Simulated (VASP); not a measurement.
Level of theory: PBE GGA, VASP's PBE PAW potentials (set 64) (plane waves; VASP).

A VASP calculation is set up with these files.

### POSCAR
```
ZrC(100) slab
1
    3.3310883571     0.0000000000     0.0000000000
    0.0000000000     3.3310883571     0.0000000000
    0.0000000000     0.0000000000    24.4564322684
Zr C
4 4
Direct
  0.0000000000   0.5000000000   0.3592732111
  0.5000000000   0.0000000000   0.4525788336
  1.0000000000   0.5000000000   0.5474211664
  0.5000000000   0.0000000000   0.6407267889
  0.0000000000   0.5000000000   0.4515436939
  0.5000000000   0.0000000000   0.3558520203
  0.0000000000   0.5000000000   0.6441479797
  0.5000000000   0.0000000000   0.5484563061
```

INCAR:
```
NELM  =  100
GGA  =  PE
LVHAR  =  .TRUE.
LORBIT  =  11   ! lm-projected
LASPH  =  .TRUE.   ! aspherical one-centre terms
IDIPOL  =  3
SYSTEM  =  ZrC(100) slab
LWAVE  =  .FALSE.
LCHARG  =  .FALSE.
DIPOL  =  0.5 0.5 0.5
ISMEAR  =  1   ! Methfessel-Paxton
ENCUT  =  450
LREAL  =  .FALSE.
SIGMA  =  0.1
ALGO  =  Normal
LDIPOL  =  .TRUE.
EDIFF  =  1E-6   ! SCF stop (eV)
PREC  =  Normal
NELMIN  =  4
LMAXMIX  =  4   ! l cut-off of mixed one-centre charges
```

KPOINTS:
```
Automatic mesh
0
Gamma
8 8 1
0 0 0
```

POTCAR, in this order: Zr_sv C (PBE.64 set). Program: vasp_std. Read from the step before: WAVECAR.

What VASP printed:

File OSZICAR:
```
       N       E                     dE             d eps       ncg     rms          rms(c)
DAV:   1    -0.756286691714E+02   -0.75629E+02   -0.36845E-05  1390   0.451E-02    0.689E-03
DAV:   2    -0.756286619069E+02    0.72645E-05   -0.28625E-05  1338   0.472E-02    0.226E-03
DAV:   3    -0.756286618598E+02    0.47153E-07   -0.31068E-06  1022   0.116E-02    0.150E-03
DAV:   4    -0.756286618433E+02    0.16503E-07   -0.36568E-07   738   0.369E-03
   1 F= -.75628662E+02 E0= -.75628520E+02  d E =-.425118E-03
```

OUTCAR:
```
------------------------ aborting loop because EDIFF is reached ----------------------------------------
  FORCE on cell =-STRESS in cart. coord.  units (eV):
  Direction    XX          YY          ZZ          XY          YZ          ZX
  --------------------------------------------------------------------------------------
  Total       -3.7047740     -3.7047740     -0.3118353      0.0000000      0.0000000      0.0000000
  in kB      -21.8729267    -21.8729267     -1.8410704      0.0000000      0.0000000      0.0000000
  external PRESSURE =     -15.1956413 kB  Pullay stress =       0.0000000 kB
  volume of cell :      271.37
      direct lattice vectors                 reciprocal lattice vectors
     3.331088357  0.000000000  0.000000000     0.300202184  0.000000000  0.000000000
     0.000000000  3.331088357  0.000000000     0.000000000  0.300202184  0.000000000
     0.000000000  0.000000000 24.456432268     0.000000000  0.000000000  0.040889038
 POSITION                                       TOTAL-FORCE (eV/Angst)
 -----------------------------------------------------------------------------------
      0.00000      1.66554      8.78654         0.000000      0.000000      0.018416
      1.66554      0.00000     11.06846         0.000000     -0.000000      0.004565
      0.00000      1.66554     13.38797         0.000000     -0.000000     -0.004565
      1.66554      0.00000     15.66989         0.000000     -0.000000     -0.018416
      0.00000      1.66554     11.04315         0.000000      0.000000     -0.027853
      1.66554      0.00000      8.70287        -0.000000      0.000000      0.016162
      0.00000      1.66554     15.75356         0.000000     -0.000000     -0.016162
      1.66554      0.00000     13.41328         0.000000     -0.000000      0.027853
 -----------------------------------------------------------------------------------
    total drift:                                0.000000      0.000000     -0.000000
  FREE ENERGIE OF THE ION-ELECTRON SYSTEM (eV)
  ---------------------------------------------------
  free  energy   TOTEN  =       -75.6286618433 eV

  energy  without entropy=      -75.6282367254  energy(sigma->0) =      -75.62852014

 total charge

# of ion       s       p       d       tot
------------------------------------------
    1        2.172   6.018   1.608   9.798
    2        2.176   6.044   1.615   9.835
    3        2.176   6.044   1.615   9.835
    4        2.172   6.018   1.608   9.798
    5        0.885   1.495   0.000   2.380
    6        0.893   1.414   0.000   2.308
    7        0.893   1.414   0.000   2.308
    8        0.885   1.495   0.000   2.380
--------------------------------------------------
tot         12.253  29.943   6.446  48.642
```
(Selected blocks of OUTCAR.)

### OUTCAR
```
 val. band max:        1.0903276989   @ k =   0.3750   0.3750   0.0000

 cond. band min:       1.2582956736   @ k =   0.1250   0.0000   0.0000


 Fermi energy:         1.2402082868

 k-point     1 :       0.0000    0.0000    0.0000
  band No.  band energies     occupation
      1     -46.9291      2.00000
      2     -46.9225      2.00000
      3     -46.8201      2.00000
      4     -46.7551      2.00000
      5     -25.3499      2.00000
      6     -25.2716      2.00000
      7     -24.9753      2.00000
      8     -24.8532      2.00000
      9     -24.8532      2.00000
     10     -24.7764      2.00000
     11     -24.7764      2.00000
     12     -24.6800      2.00000
     13     -24.6706      2.00000
     14     -24.6706      2.00000
     15     -24.5963      2.00000
     16     -24.5963      2.00000
     17      -9.6486      2.00000
     18      -8.9066      2.00000
     19      -8.5667      2.00000
     20      -8.3720      2.00000
     21      -1.5587      2.00000
     22      -1.2223      2.00000
     23      -0.3180      2.00000
     24      -0.2134      2.00000
     25       0.2491      2.00000
     26       0.3983      2.00000
     27       1.0360      2.01392
     28       1.0360      2.01392
     29       1.0714      2.03810
     30       1.0714      2.03810
     31       1.3900     -0.05550
     32       1.6789     -0.00000
     33       1.6789     -0.00000
     34       2.1749     -0.00000
     35       2.1947     -0.00000
     36       2.1947     -0.00000
     37       3.0820     -0.00000
     38       3.1496     -0.00000

 k-point     2 :       0.1250    0.0000    0.0000
  band No.  band energies     occupation
      1     -46.9221      2.00000
      2     -46.9166      2.00000
      3     -46.8150      2.00000
      4     -46.7541      2.00000
      5     -25.3287      2.00000
      6     -25.2818      2.00000
      7     -25.0425      2.00000
      8     -24.8984      2.00000
      9     -24.8351      2.00000
     10     -24.7962      2.00000
...
```

At this cut-off the stress carries a Pulay error, which pulls relaxed volumes low.

The cell is a thin slab with vacuum, built from ZrC (rock salt): (100) face.
